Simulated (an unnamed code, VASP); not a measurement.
# PtSe2: VASP beside the unnamed code

Aim: how closely do two programs agree when they are given the same cell, functional and k mesh? The cell is taken from a series of runs on this material, whose earlier steps may have relaxed, scaled, displaced or heated it; both programs get it as it stands.

Method: plane waves, with VASP 6.6.1 beside it; PBE, in the unnamed code.

**1. The starting structure**

The cell holds 3 atoms: 1 Pt and 2 Se. Cell: a = 3.748 Å, b = 3.805 Å, c = 29.927 Å, α = 90.0°, β = 90.0°, γ = 119.5°. Vacuum lies along c.

Structure file:

```cif
data_structure
_symmetry_space_group_name_H-M 'P 1'
_symmetry_Int_Tables_number 1
_cell_length_a 3.7482
_cell_length_b 3.8045
_cell_length_c 29.9272
_cell_angle_alpha 90.000
_cell_angle_beta 90.000
_cell_angle_gamma 119.511
_cell_volume 371.39
loop_
_atom_site_label
_atom_site_type_symbol
_atom_site_fract_x
_atom_site_fract_y
_atom_site_fract_z
_atom_site_occupancy
Pt1 Pt 0.00000 0.00000 0.33414 1
Se2 Se 0.33144 0.66288 0.37717 1
Se3 Se 0.66856 0.33712 0.29112 1
```

**2. The unnamed code: zone-centre phonons, PBE, pair 1**

The unnamed code runs on its PAW soft_1 files.

Second derivatives magnify differences that forces hide, and they need a tight electronic threshold.

The input, input.yaml:

```yaml
crystal:
  lattice:
    - [3.7481554773, 0.0, 0.0]
    - [-1.8740777386, 3.3109178178, 0.0]
    - [0.0, 0.0, 29.9272]
  atoms:
    - { symbol: Pt, position: [0.0, 0.0, 0.3341441899] }
    - { symbol: Se, position: [0.3314392457, 0.6628784915, 0.377170753] }
    - { symbol: Se, position: [0.6685607543, 0.3371215085, 0.2911176268] }
  periodic: [true, true, false]
kpoints:
  mp_grid: { grid: [9, 9, 1] }
hamiltonian:
  xc: pbe
  pseudopotentials: { kind: paw, paw: { folder: soft_1 } }
scf:
  occupations: { method: fixed }
output:
  eigenvalues: true
phonons:
  method: dfpt
```

The run is started by

```console
> dft run input.yaml --threads 4 --pin off --max-ram 16384MiB --backend cpu --events-out ev --progress --plain --runs-dir out
```

Numbers of over 12 decimals in the logs are rounded to 6 here.

What it wrote:

```text
Warning: crystal.symmetry: narrowed to the stabiliser of the run's FFT grids — unitary ops 4 → 2. A phonons.method: dfpt run fills in the rows of the dynamical matrix that it does not solve by its symmetry operations, which is exact only for operations that map its FFT grids onto themselves: filled in by any other, the frequencies could depend on the order in which like atoms are typed, or, by more than the grids' own error, on where the crystal sits among the grids' points. Excluded: 2 operations. The run can therefore solve more perturbations, solve them on more k-points, or both, and cost more. [rest of the remark cut]
Engine: dft, aarch64-unknown-linux-gnu
Pseudopotentials: kind: paw
Pseudopotential: Pt, paw, valence charge 18, recommended cutoff 420 eV (normal), soft_1/Pt.paw
Pseudopotential: Se, paw, valence charge 16, recommended cutoff 420 eV (normal), soft_1/Se.paw
Functional definition: PBE
  parameter kappa = 0.804
  parameter beta = 0.066725
  exchange = pbe_x(kappa = kappa, mu = beta*pi^2/3)
  correlation = pbe_c(beta = beta)
Crystal: 3 atoms, lattice volume = 371.392 Å³
Basis set: ecut = 420 eV, 7261 PW (Γ), exchange–correlation on 54×54×432 points (8 copies of the dense FFT grid, shifted against one another)
Bands: 30, of which v1, the nominal top of the filled ones, is band 25 counted from 1 (24 counted from 0)
Symmetry: 4 space group operations
k-points: 25 of 81 (irreducible under 2 space group operations, time reversal used)
Non-local potential: Pt, projectors of the file, l = 0: 3, l = 1: 2, l = 2: 2, l = 3: 1
Non-local potential: Se, projectors of the file, l = 0: 2, l = 1: 2, l = 2: 3, l = 3: 1
PAW form: soft (Blöchl's): semilocal exchange-correlation on the pseudo side does not see the compensation charge
PAW one-centre angular grid: Pt, 590 points (default); XC on 64 Gauss nodes
PAW one-centre angular grid: Se, 590 points (default); XC on 64 Gauss nodes
Initial density: superposition of atomic densities (neutral atoms: chi_scale 0, normalization atom)
Initial wavefunctions: pseudopotential atomic-orbital guess
Functional: x = pbe(κ = 0.804, μ = 0.219515), c = pbe(β = 0.066725)
SCF iter   1: F=—  HF=-23464.878775 eV  |F-HF|=—  |Δ(HF+E_count)|=         —  Δρ=3.33e-2  dr2=4.61e0  ethr=3.10e-3  ⟨swp⟩=6.1  Hψ=3115  notcnv=0  defer=73
preconditioner: auto → Resta (q_TF=auto, 1.953 Å⁻¹)  ε∞=2.0  [insulator: Δε(μ)=1.541 eV  Ē_g=9.189 eV  n_scr=40 (ndim 8)  ℏωp=9.0 eV  f_vac=0.789  ε∞_Penn≈2.0  vacuum switching on, ρ_ref=6.1e-3 e/Å³]
SCF iter   2: F=—  HF=-23464.754703 eV  |F-HF|=—  |Δ(HF+E_count)|=   1.24e-1  Δρ=2.19e-2  dr2=3.62e0  ethr=3.10e-3  ⟨swp⟩=4.2  Hψ=2017  notcnv=0  defer=75
SCF iter   3: F=—  HF=-23464.077131 eV  |F-HF|=—  |Δ(HF+E_count)|=   6.78e-1  Δρ=7.97e-3  dr2=9.52e-2  ethr=3.10e-3  ⟨swp⟩=3.0  Hψ=1510  notcnv=0  defer=75
SCF iter   4: F=—  HF=-23464.060486 eV  |F-HF|=—  |Δ(HF+E_count)|=   1.66e-2  Δρ=7.43e-4  dr2=1.65e-3  ethr=1.90e-4  ⟨swp⟩=3.0  Hψ=1502  notcnv=0  defer=75
SCF iter   5: F=—  HF=-23464.060140 eV  |F-HF|=—  |Δ(HF+E_count)|=   3.46e-4  Δρ=2.43e-4  dr2=1.56e-4  ethr=3.30e-6  ⟨swp⟩=4.2  Hψ=1947  notcnv=0  defer=75
SCF iter   6: F=—  HF=-23464.060211 eV  |F-HF|=—  |Δ(HF+E_count)|=   7.14e-5  Δρ=6.15e-5  dr2=1.76e-5  ethr=3.12e-7  ⟨swp⟩=3.9  Hψ=1553  notcnv=0  defer=75
SCF iter   7: F=—  HF=-23464.060219 eV  |F-HF|=—  |Δ(HF+E_count)|=   7.60e-6  Δρ=1.70e-5  dr2=1.39e-6  ethr=3.53e-8  ⟨swp⟩=2.6  Hψ=1334  notcnv=0  defer=75
SCF iter   8: F=—  HF=-23464.060315 eV  |F-HF|=—  |Δ(HF+E_count)|=   9.65e-5  Δρ=6.26e-6  dr2=1.06e-7  ethr=2.78e-9  ⟨swp⟩=4.0  Hψ=1870  notcnv=0  defer=75
SCF iter   9: F=—  HF=-23464.060315 eV  |F-HF|=—  |Δ(HF+E_count)|=   5.99e-8  Δρ=1.65e-6  dr2=1.43e-8  ethr=2.12e-10  ⟨swp⟩=3.0  Hψ=1475  notcnv=0  defer=75
SCF iter  10: F=—  HF=-23464.060315 eV  |F-HF|=—  |Δ(HF+E_count)|=   3.57e-9  Δρ=1.97e-7  dr2=2.88e-10  ethr=2.87e-11  ⟨swp⟩=3.3  Hψ=1387  notcnv=0  defer=75
SCF iter  11: F=-23464.060315 eV  HF=-23464.060315 eV  |F-HF|=3.64e-12  |Δ(HF+E_count)|=  4.62e-10  Δρ=8.43e-8  dr2=4.26e-11  ethr=1.00e-12  ⟨swp⟩=27.5  Hψ=7491  notcnv=0
SCF 1 converged in 11 iterations: F = -23464.060315 eV  dr2 = 4.26e-11
  greatest PAW one-centre occupation: 1.000 electrons in one spin orbital (limit 2), on the Pt atom at site 0 (counted from 0), in its partial waves of l = 0
DFPT response loops at Γ: preconditioner auto → none (the input reference at scf.mixing.eps_inf says where Resta's filter doesn't serve); β = 0.50; Broyden in place of MSR1
SCF converged after 11 iterations
Free energy (F): -23464.060315 eV
Harris-Foulkes:  -23464.060315 eV  (|F-HF|=3.64e-12)
Internal energy: -23464.060315 eV  (E = F + TS)
E sigma→0 (E₀):  -23464.060315 eV
Fermi energy:    -5.737629 eV
--- Per-component energies (eV) ---
  E_band       = -1846.913849
  E_kinetic    = 814.843231
  E_local      = -119786.042297  (includes V_loc(G=0)·N_el)
  E_nonlocal   = -504.422973
  E_hartree    = 59387.238461
  E_xc         = -401.417404
  E_vxc        = -450.616183  (∫ρ·V_xc dr)
  E_paw        = -13744.505676  (= ΣΔE_a)
  E_vpaw       = -695.153451  (= ΣTr[D̂ρ^β])
  E_aug_tail   = 0.000359  (compensation charges beyond the density's cutoff)
  E_ewald      = 50770.245984
  E_smearing   = -0.000000  (= −TS)
  E_closure    = 0.000000  (closes the sum)
  Σ components = -23464.060315   (vs F -23464.060315, Δ=0.00e0)
--- Band table (eV; the first three rows and the last of 25) ---
  k-point 0: bands = [... 21 lower, -6.8731, -6.2430, -5.8675, -5.7381, -2.8500, -2.8415, -1.2608 (-1.2609°), -0.4757, ... 1 higher]
  k-point 1: bands = [... 21 lower, -7.3297, -6.0566, -5.8505, -5.7524, -3.5903, -3.0059, -0.8240 (-0.8241°), -0.2619, ... 1 higher]
  k-point 2: bands = [... 21 lower, -7.8425, -6.1595, -5.9885, -5.8330, -4.3978, -3.1920, -0.1074 (-0.1077°), 0.0252, ... 1 higher]
  k-point 24: bands = [... 21 lower, -7.8516, -7.3053, -6.9935, -5.9521, -4.1661, -3.5775, 0.1869 (0.1869°), 0.9150, ... 1 higher]
  ° read free of the cell's end (the report's vacuum.weakly_bound_levels)
--- Phonons (Γ-DFPT): 9 representative perturbations + reference, on 25 of 81 k-points (Σ response iterations 40) ---
  ASR residual: 3.883e-4 → 0.000e0 eV/Å²; symmetrization residual: 3.633e-5 eV/Å²
  The last average, over the group as it would stand without the narrowing to the FFT grids, took up to 1.395e-5 eV/Å² of the zone centre's force constants
  ASR residual per site (eV/Å²): 3.88e-4 9.39e-5 1.02e-4
  Γ frequencies (cm⁻¹): 0.00 0.00 0.00 167.26 170.23 194.35 206.18 210.57 220.98
  non-analytic LO–TO correction: not included (Born effective charges unavailable; polar crystals: no LO–TO splitting at Γ)
```

Elapsed: 75 s, on 4 threads of Arm Neoverse V2, shared host; peak memory 1.4 GiB.

(Continued in part 2 of 3.)

[Lines on the potential files, build, host, timing and source positions are cut from VASP's logs without a mark.]

[Logs are printed without paths, hosts, clocks, repeated set-up lines and the standing remarks that a program may print on its own settings, such as how far it seeks lower states.]

[Hosts, paths, dates, database ids (printed as entryN), source tags and the programs' standing remarks are cut or masked in the printed files.]

[VASP runs that did not converge can be left out without a line of their own.]
